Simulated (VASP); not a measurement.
A 63-atom supercell of PbTe (rock salt) holds Pb vacancy in charge state -2. It is relaxed twice, with the total moment held at 0 and at 2 μB. Level of theory: PBE GGA, VASP's PBE PAW potentials (set 64) (plane waves; VASP 6.6.1). Run with PREC = Normal, LREAL = Auto, ISYM = 0, NELECT = 318.0, EDIFF = 1E-5, 400 eV cut-off, 1×1×1 Γ-centred mesh, Gaussian smearing of 0.050 eV, potentials Te Pb.

The cell is charged, with a uniform compensating background. The supercell is sampled at Γ alone, which is coarse: total energies, pressure and levels can be off, energies of defects by several tenths of an eV. Spin–orbit coupling is left out.

Problem. Which spin state lies lower, and by how much?

Solution. The state with 0 μB lies lower, by 0.72 eV. Spin–orbit coupling narrows the gap of PbTe strongly, and so would lower the cost of promoting an electron across it to reach 2 μB.

The cell is a supercell with a defect, built from PbTe (rock salt).
